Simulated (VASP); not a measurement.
# Na16F15 (a cell with a defect) in VASP: single point with PBEsol

Aim: the single point of Na16F15 (a cell with a defect) with PBEsol.

Program: VASP 6.6.1. These are calculated values, not measurements. Logs are shortened: lines on timing, memory, paths and dates and some standing lists are left out, and cuts for length are marked.

### Step 1. The cell of the first run

The cell holds a defect, 31 atoms: a = 8.037 Å, b = 8.037 Å, c = 8.037 Å, α = 109.47°, β = 109.47°, γ = 109.47°.

### Step 2. Single point, PBEsol

Input file INCAR:

```
PREC = Accurate
ENCUT = 520
EDIFF = 1E-6
ISMEAR = 0
SIGMA = 0.01
LREAL = Auto
LASPH = T
NELM = 80
ALGO = Normal
ISIF = 2
LWAVE = F
LCHARG = F
GGA = PS
NELECT = 216.0
NBANDS = 130
LUSENCCL = F
```

Input file KPOINTS:

```
regular mesh
0
Gamma
  2 2 2
```

Input file POSCAR:

```
Na16F15
1.0
   -4.6400000000      4.6400000000      4.6400000000
    4.6400000000     -4.6400000000      4.6400000000
    4.6400000000      4.6400000000     -4.6400000000
Na F
16 15
Direct
    0.0000000000      0.0000000000      0.0000000000
    0.2324469697      0.2324469697      0.5000000000
    0.5000000000      0.5000000000      0.0000000000
    0.7675530303      0.7675530303      0.5000000000
    0.2324469697      0.5000000000      0.2324469697
    0.5000000000      0.7675530303      0.7675530303
    0.7500000000      0.0000000000      0.2500000000
    0.0000000000      0.2500000000      0.7500000000
    0.5000000000      0.0000000000      0.5000000000
    0.7500000000      0.2500000000      0.0000000000
    0.0000000000      0.5000000000      0.5000000000
    0.2500000000      0.7500000000      0.0000000000
    0.7675530303      0.5000000000      0.7675530303
    0.0000000000      0.7500000000      0.2500000000
    0.2500000000      0.0000000000      0.7500000000
    0.5000000000      0.2324469697      0.2324469697
    0.7459199094      0.7459199094     -0.0081601812
    0.0000000000      0.0000000000      0.5000000000
    0.2540800906      0.2540800906      0.0081601812
    0.7459199094     -0.0081601812      0.7459199094
    0.0081601812      0.2540800906      0.2540800906
    0.2540800906      0.5000000000      0.7459199094
    0.5000000000      0.7459199094      0.2540800906
    0.0000000000      0.5000000000      0.0000000000
    0.2540800906      0.7459199094      0.5000000000
    0.5000000000      0.0000000000      0.0000000000
    0.7459199094      0.2540800906      0.5000000000
    0.2540800906      0.0081601812      0.2540800906
    0.5000000000      0.2540800906      0.7459199094
    0.7459199094      0.5000000000      0.2540800906
   -0.0081601812      0.7459199094      0.7459199094
```

Potentials or basis: VASP PAW PBE potentials, release 64 (Na_pv, F).

On the command line:

```
$ cat potpaw_PBE.64/Na_pv/POTCAR potpaw_PBE.64/F/POTCAR > POTCAR
$ mpirun -np 1 vasp_std > vasp.out
```

OUTCAR:

```text
PREC = Accurate
   ENCUT = 520
   EDIFF = 1E-6
   ISMEAR = 0
   LREAL = Auto
   LASPH = T
   NELM = 80
   ISIF = 2
   GGA = PS
   NELECT = 216.0

 ion  position               nearest neighbor table
   1  0.000  0.000  0.000-  17 2.32  19 2.32  20 2.32  21 2.32  28 2.32  31 2.32
   2  0.232  0.232  0.500-  18 2.16  21 2.29  22 2.29  28 2.29  29 2.29
   3  0.500  0.500  0.000-  17 2.32  19 2.32  22 2.32  23 2.32  29 2.32  30 2.32
   4  0.768  0.768  0.500-  18 2.16  20 2.29  23 2.29  30 2.29  31 2.29
   5  0.232  0.500  0.232-  24 2.16  23 2.29  19 2.29  25 2.29  21 2.29
   6  0.500  0.768  0.768-  26 2.16  22 2.29  25 2.29  17 2.29  20 2.29
   7  0.750  0.000  0.250-  18 2.32  26 2.32
   8  0.000  0.250  0.750-  18 2.32  24 2.32
   9  0.500  0.000  0.500-  20 2.32  23 2.32  25 2.32  27 2.32  28 2.32  29 2.32
  10  0.750  0.250  0.000-  24 2.32  26 2.32
  11  0.000  0.500  0.500-  21 2.32  22 2.32  25 2.32  27 2.32  30 2.32  31 2.32
  12  0.250  0.750  0.000-  24 2.32  26 2.32
  13  0.768  0.500  0.768-  24 2.16  17 2.29  27 2.29  29 2.29  31 2.29
  14  0.000  0.750  0.250-  18 2.32  24 2.32
  15  0.250  0.000  0.750-  18 2.32  26 2.32
  16  0.500  0.232  0.232-  26 2.16  19 2.29  27 2.29  30 2.29  28 2.29
  17  0.746  0.746  0.992-   6 2.29  13 2.29   1 2.32   3 2.32
  18  0.000  0.000  0.500-   2 2.16   4 2.16   7 2.32   8 2.32  14 2.32  15 2.32
  19  0.254  0.254  0.008-   5 2.29  16 2.29   1 2.32   3 2.32
  20  0.746  0.992  0.746-   4 2.29   6 2.29   1 2.32   9 2.32
  21  0.008  0.254  0.254-   2 2.29   5 2.29   1 2.32  11 2.32
  22  0.254  0.500  0.746-   2 2.29   6 2.29   3 2.32  11 2.32
  23  0.500  0.746  0.254-   4 2.29   5 2.29   3 2.32   9 2.32
  24  0.000  0.500  0.000-   5 2.16  13 2.16  10 2.32  12 2.32   8 2.32  14 2.32
  25  0.254  0.746  0.500-   5 2.29   6 2.29   9 2.32  11 2.32
  26  0.500  0.000  0.000-   6 2.16  16 2.16  10 2.32  12 2.32  15 2.32   7 2.32
  27  0.746  0.254  0.500-  13 2.29  16 2.29   9 2.32  11 2.32
  28  0.254  0.008  0.254-   2 2.29  16 2.29   9 2.32   1 2.32
  29  0.500  0.254  0.746-   2 2.29  13 2.29   9 2.32   3 2.32
  30  0.746  0.500  0.254-   4 2.29  16 2.29  11 2.32   3 2.32
  31  0.992  0.746  0.746-   4 2.29  13 2.29  11 2.32   1 2.32

  LATTYP: Found a body centered cubic cell.
 ALAT       =     9.2800000000

  Lattice vectors:

 A1 = (  -4.6400000000,   4.6400000000,   4.6400000000)
 A2 = (   4.6400000000,  -4.6400000000,   4.6400000000)
 A3 = (   4.6400000000,   4.6400000000,  -4.6400000000)

Analysis of symmetry for initial positions (statically):
=====================================================================
 Subroutine PRICEL returns:
 Original cell was already a primitive cell.

 Routine SETGRP: Setting up the symmetry group for a
 body centered cubic supercell.

 Subroutine GETGRP returns: Found 48 space group operations
 (whereof 12 operations were pure point group operations)
 out of a pool of 48 trial point group operations.

The static configuration has the point symmetry D_3d.
 The point group associated with its full space group is O_h .

Analysis of symmetry for dynamics (positions and initial velocities):
=====================================================================
 Subroutine PRICEL returns:
 Original cell was already a primitive cell.

 Routine SETGRP: Setting up the symmetry group for a
 body centered cubic supercell.

 Subroutine GETGRP returns: Found 48 space group operations
 (whereof 12 operations were pure point group operations)
 out of a pool of 48 trial point group operations.

The dynamic configuration has the point symmetry D_3d.
 The point group associated with its full space group is O_h .

 Subroutine INISYM returns: Found 48 space group operations
 (whereof 12 operations are pure point group operations),
 and found     1 'primitive' translations

----------------------------------------------------------------------------------------

                                     Primitive cell

  volume of cell :     399.5894

  direct lattice vectors                    reciprocal lattice vectors
    -4.640000000  4.640000000  4.640000000     0.000000000  0.107758621  0.107758621
     4.640000000 -4.640000000  4.640000000     0.107758621  0.000000000  0.107758621
     4.640000000  4.640000000 -4.640000000     0.107758621  0.107758621  0.000000000

  length of vectors
     8.036715747  8.036715747  8.036715747     0.152393703  0.152393703  0.152393703

  position of ions in fractional coordinates (direct lattice)
     0.000000000  0.000000000  0.000000000
     0.232446970  0.232446970  0.500000000
     0.500000000  0.500000000  0.000000000
     0.767553030  0.767553030  0.500000000
     0.232446970  0.500000000  0.232446970
     0.500000000  0.767553030  0.767553030
[... 23 lines left out ...]
     0.745919909  0.500000000  0.254080091
     0.991839819  0.745919909  0.745919909

  ion indices of the primitive-cell ions
   primitive index   ion index
                 1           1
                 2           2
                 3           3
                 4           4
                 5           5
                 6           6
[... 23 lines left out ...]
                30          30
                31          31

----------------------------------------------------------------------------------------

 KPOINTS: regular mesh

Automatic generation of k-mesh.
 Grid dimensions read from file:
 generate k-points for:    2    2    2

 Generating k-lattice:

  Cartesian coordinates                     Fractional coordinates (reciprocal lattice)
     0.000000000  0.053879310  0.053879310     0.500000000  0.000000000  0.000000000
     0.053879310  0.000000000  0.053879310     0.000000000  0.500000000  0.000000000
     0.053879310  0.053879310  0.000000000     0.000000000  0.000000000  0.500000000

  Length of vectors
     0.076196851  0.076196851  0.076196851

  Shift w.r.t. Gamma in fractional coordinates (k-lattice)
     0.000000000  0.000000000  0.000000000

 Subroutine IBZKPT returns following result:
 ===========================================

 Found      3 irreducible k-points:

 Following reciprocal coordinates:
            Coordinates               Weight
  0.000000  0.000000  0.000000      1.000000
  0.500000  0.000000  0.000000      6.000000
  0.500000  0.500000  0.500000      1.000000
   k-points           NKPTS =      3   k-points in BZ     NKDIM =      3   number of bands    NBANDS=    130
   number of dos      NEDOS =    301   number of ions     NIONS =     31
   total plane-waves  NPLWV = 216000
   dimension x,y,z NGX =    60 NGY =   60 NGZ =   60
   dimension x,y,z NGXF=   120 NGYF=  120 NGZF=  120
   ions per type =              16  15
   NGX,Y,Z   is equivalent  to a cutoff of  12.41, 12.41, 12.41 a.u.
   NGXF,Y,Z  is equivalent  to a cutoff of  24.82, 24.82, 24.82 a.u.
 SYSTEM =  unknown system
   PREC   = accura    normal or accurate (medium, high low for compatibility)
   ISTART =      0    job   : 0-new  1-cont  2-samecut
   ICHARG =      2    charge: 1-file 2-atom 10-const
   ISPIN  =      1    spin polarized calculation?
   LNONCOLLINEAR =      F non collinear calculations
   LSORBIT =      F    spin-orbit coupling
   LASPH  =      T    aspherical Exc in radial PAW
   ENCUT  =  520.0 eV  38.22 Ry    6.18 a.u.  14.94 14.94 14.94*2*pi/ulx,y,z
   NELM   =     80;   NELMIN=  2; NELMDL= -5     # of ELM steps
   EDIFF  = 0.1E-05   stopping-criterion for ELM
   LREAL  =      T    real-space projection
   EDIFFG = 0.1E-04   stopping-criterion for IOM
   NSW    =      0    number of steps for IOM
   IBRION =     -1    ionic relax: 0-MD 1-quasi-New 2-CG
   NFREE  =      0    steps in history (QN), initial steepest desc. (CG)
   ISIF   =      2    stress and relaxation
   ISYM   =      2    0-nonsym 1-usesym 2-fastsym
   POTIM  = 0.5000    time-step for ionic-motion
   TEBEG  =    0.0;   TEEND  =   0.0 temperature during run
   PSTRESS=    0.0 pullay stress
   NELECT =     216.0000    total number of electrons
   NUPDOWN=      -1.0000    fix difference up-down
   EMIN   =  10.00;   EMAX   =-10.00  energy-range for DOS
   EFERMI =   0.00;   METHOD = LEGACY
   ISMEAR =     0;   SIGMA  =   0.01  broadening in eV -4-tet -1-fermi 0-gaus
   EFERMI_NEDOS =   21; number of points for ismear=-14 and -15
   IALGO  =     38    algorithm
   IMIX   =      4    mixing-type and parameters
     AMIX     =   0.40;   BMIX     =  1.00
     AMIX_MAG =   1.60;   BMIX_MAG =  1.00
  volume/ion in A,a.u.               =      12.89        86.99
  Fermi-wavevector in a.u.,A,eV,Ry     =   1.333587  2.520114 24.197349  1.778455
  Thomas-Fermi vector in A             =   2.462434
   LORBIT       =      0    0 simple, 1 ext, 2 COOP (PROOUT), +10 PAW based schemes
   GGA     = PS    functional components
   LHFCALC =     F    Hartree Fock is set to
   AEXX    =    0.0000 exact exchange contribution
   IVDW    =     0    specifies the selected vdW correction
   LEPSILON=     F    determine dielectric tensor
   LRPA    =     F    only Hartree local field effects (RPA)
 non-spin polarized calculation
 Gauss-broadening in eV      SIGMA  =   0.01
  energy-cutoff  :      520.00
  volume of cell :      399.59
 maximum number of plane-waves:     10798
 NGX is ok and might be reduce to    60
   NGX = 29   NGY = 29   NGZ = 29

 number of electron     215.9999889 magnetization

 Free energy of the ion-electron system (eV)
  ---------------------------------------------------
  ext. energy  EPLUGINS =         0.00000000
  ---------------------------------------------------
  free energy    TOTEN  =      -135.02080128 eV

  energy without entropy =     -135.02080128  energy(sigma->0) =     -135.02080128

 E-fermi :  -2.1617     XC(G=0):  -9.0423

 val. band max:       -2.2132074505   @ k =   0.0000   0.0000   0.0000
 cond. band min:       3.2599555891   @ k =   0.0000   0.0000   0.0000
 fundamental gap:      5.4731630397
 Fermi energy:        -2.1617080662

 k-point     1 :       0.0000    0.0000    0.0000
  band No.  band energies     occupation
      1     -21.9776      2.00000
      2     -21.9776      2.00000
      3     -21.7819      2.00000
      4     -21.7311      2.00000
      5     -21.7311      2.00000
      6     -21.7311      2.00000
[... 112 lines left out ...]
    119       8.0799      0.00000
    120       8.0799      0.00000

 k-point     2 :       0.5000    0.0000    0.0000
  band No.  band energies     occupation
      1     -21.9818      2.00000
      2     -21.9187      2.00000
      3     -21.8478      2.00000
      4     -21.7376      2.00000
      5     -21.7159      2.00000
      6     -21.6967      2.00000
[... 112 lines left out ...]
    119       9.2759      0.00000
    120       9.3240      0.00000

 k-point     3 :       0.5000    0.5000    0.5000
  band No.  band energies     occupation
      1     -22.0464      2.00000
      2     -21.8427      2.00000
      3     -21.8427      2.00000
      4     -21.8360      2.00000
      5     -21.8360      2.00000
      6     -21.8360      2.00000
[... 112 lines left out ...]
    119       9.0331      0.00000
    120       9.0331      0.00000
 [bands above 120 left out]

------------------------ aborting loop because EDIFF is reached ----------------------------------------

  FORCE on cell =-STRESS in cart. coord.  units (eV):
  Direction    XX          YY          ZZ          XY          YZ          ZX
  --------------------------------------------------------------------------------------
  -------------------------------------------------------------------------------------
  Total       -4.2649357     -4.2649357     -4.2649357     -0.0000000      0.0000000      0.0000000
  in kB      -17.1005131    -17.1005131    -17.1005131     -0.0000000      0.0000000      0.0000000
  external PRESSURE =     -17.1005131 kB  Pullay stress =       0.0000000 kB

 VOLUME and BASIS-vectors are now :
 -----------------------------------------------------------------------------
  energy-cutoff  :      520.00
  volume of cell :      399.59
      direct lattice vectors                 reciprocal lattice vectors
    -4.640000000  4.640000000  4.640000000     0.000000000  0.107758621  0.107758621
     4.640000000 -4.640000000  4.640000000     0.107758621  0.000000000  0.107758621
     4.640000000  4.640000000 -4.640000000     0.107758621  0.107758621  0.000000000

 POSITION                                       TOTAL-FORCE (eV/Angst)
 -----------------------------------------------------------------------------------
      0.00000      0.00000      0.00000        -0.000000      0.000000      0.000000
      2.32000      2.32000     -0.16289        -0.000000      0.000000      0.021031
      0.00000      0.00000      4.64000        -0.000000      0.000000      0.000000
      2.32000      2.32000      4.80289        -0.000000      0.000000     -0.021031
      2.32000     -0.16289      2.32000        -0.000000      0.021031      0.000000
      4.80289      2.32000      2.32000        -0.021031      0.000000     -0.000000
[... 23 lines left out ...]
      0.03786      2.32000      4.60214         0.018382      0.000000     -0.018382
      2.32000      4.60214      4.60214        -0.000000     -0.018382     -0.018382
 -----------------------------------------------------------------------------------
    total drift:                               -0.000000     -0.000000      0.000000

  FREE ENERGIE OF THE ION-ELECTRON SYSTEM (eV)
  ---------------------------------------------------
  free  energy   TOTEN  =      -135.0208012823 eV

  energy  without entropy=     -135.0208012823  energy(sigma->0) =     -135.02080128
```

It took 63 s on 1 × NVIDIA H100 80GB with 1 thread of AMD EPYC 7R13 (Zen 3), shared host; peak memory 1.5 GiB.

What came out:

```
Free energy   : -135.0208 eV
Largest force : 0.026 eV/Å
```

Forces on the atoms (eV/Å):
```
Na   0.000  0.000  0.000
Na   0.000  0.000  0.021
Na   0.000  0.000  0.000
Na   0.000  0.000 -0.021
Na   0.000  0.021  0.000
Na  -0.021  0.000  0.000
Na   0.000  0.000  0.000
Na   0.000  0.000  0.000
Na   0.000  0.000  0.000
Na   0.000  0.000  0.000
Na   0.000  0.000  0.000
Na   0.000  0.000  0.000
Na   0.000 -0.021  0.000
Na   0.000  0.000  0.000
Na   0.000  0.000  0.000
Na   0.021  0.000  0.000
F   -0.018 -0.018  0.000
F    0.000  0.000  0.000
F    0.018  0.018  0.000
F   -0.018  0.000 -0.018
F    0.000  0.018  0.018
F   -0.018  0.000  0.018
F    0.000  0.018 -0.018
F    0.000  0.000  0.000
F   -0.018  0.018  0.000
F    0.000  0.000  0.000
F    0.018 -0.018  0.000
F    0.018  0.000  0.018
F    0.000 -0.018  0.018
F    0.018  0.000 -0.018
F    0.000 -0.018 -0.018
```

Caveat: the k points lie up to 0.48 Å⁻¹ apart; the cell carries a net charge on a neutralising background, which shifts energy and pressure; the cell is charged against a uniform background, so pressure and absolute levels hang on convention; the PAW data sets were made with another functional, which shifts forces and pressure a little.
